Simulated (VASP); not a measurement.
```yaml
crystal:
  lattice:
    - [0.00000, 3.14209, 3.19149]
    - [3.12975, 0.00000, 3.19149]
    - [3.12975, 3.14209, 0.00000]
  atoms:
    - { symbol: Mg, position: [0.25000, 0.25000, 0.25000] }
    - { symbol: Mg, position: [0.75000, 0.75000, 0.75000] }
    - { symbol: Ge, position: [0.99311, 0.00689, 0.00689] }
```

The base run (VASP): PBE GGA, plane waves, VASP's PBE PAW potentials (set 64). Settings: 400 eV cut-off, 6×6×6 Γ-centred mesh, Gaussian smearing of 0.050 eV, potentials Mg Ge_d.

One setting is varied; ΔE counts from the most expensive setting. The base run took about 40 core-seconds. Costs are core time on shared hosts, one run each; read them as rough ratios.

Pressures at a finite cut-off, here 400 eV, hold a Pulay part, which wasn't tested here.

```tsv
setting	cost over the base run	electronic steps	ΔE (meV/atom)	pressure (GPa)
KPOINTS 1×1×1 Γ-centred mesh	about 1/3	13	4430.4	12.39
KPOINTS 3×3×3 Γ-centred mesh	about 1/3	12	186.1	2.56
KPOINTS 2×2×2 Γ-centred mesh	about 1/2	15	724.0	2.92
KPOINTS 4×4×4 Γ-centred mesh	within a factor of 2	13	59.3	2.47
base run	reference	12	8.3	2.65
KPOINTS 7×7×7 Γ-centred mesh	within a factor of 2	12	3.4	2.69
KPOINTS 12×12×12 Γ-centred mesh	about 5 times	12	0.0	2.72
```

Left out are runs that failed, have no time on record or changed the cell.

The compound is Mg2Ge in the antifluorite structure. The cell was not relaxed at this level, it is distorted from the ideal structure.
